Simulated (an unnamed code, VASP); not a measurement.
## Two plane-wave programs on PtSeS

```
CELL_PARAMETERS angstrom
3.48296 0.00000 0.00000
-1.74148 3.01633 0.00000
0.00000 0.00000 32.00000
ATOMIC_POSITIONS crystal
Pt 0.00000 0.00000 0.50317
S 0.33333 0.66667 0.54450
Se 0.33333 0.66667 0.45233
```

The cell was built by a generator and needn't be a form met in nature.

Alike in both runs: functional PBE; dispersion D3(BJ); k mesh 9 × 9 × 1; occupations gaussian, width 0.1 eV; no spin polarisation.

The unnamed code relaxed the structure, and its values are those at the end. VASP's run is a single point on that final structure, the one shown.

|  | VASP | unnamed code |
| --- | --- | --- |
| version | VASP 6.6.1 | unnamed code |
| potentials or method | VASP PAW PBE potentials, release 64 (Pt, S, Se) | scalar-relativistic, plane waves, PAW |
| plane-wave cutoff (eV) | 520 | 420 |
| valence electrons in the cell | 22 | 40 |

|  | VASP | unnamed code | unnamed code less VASP |
| --- | --- | --- | --- |
| gap on the k mesh at the Fermi level (eV) | none | none | - |
| rms of the force components (eV/Å) | 0.016 | 0.001 | -0.0151 |
| work function, face that differs most (eV) | 5.04 | 5.06 | +0.018 |

A gap of «none» marks a metal or a gap that the smearing closes. With one functional, cell and mesh, what is left measures potentials, basis and numerics. The two sets of potentials don't hold the same shells in valence.

The runs have no spin-orbit coupling, so splittings on Pt are missing.

Cost of the runs:

|  | unnamed code | VASP |
| --- | --- | --- |
| wall time | 106 s | not given |
| run on | 1 thread | 1 core |
| processor | Arm Neoverse V1 | AMD EPYC 9R45 (Zen 5) |
| launch command | `dft run input.yaml --threads 1 --pin off --max-ram 3072MiB --backend cpu --events-out ev --progress --plain --runs-dir out` | `mpirun -np 1 vasp_std > vasp.out` |

Each run was timed once on a host shared with other jobs, which can slow it. The unnamed code's time covers its whole relaxation, of 10 steps. The unnamed code was a development build. These times show the scale of the cost.
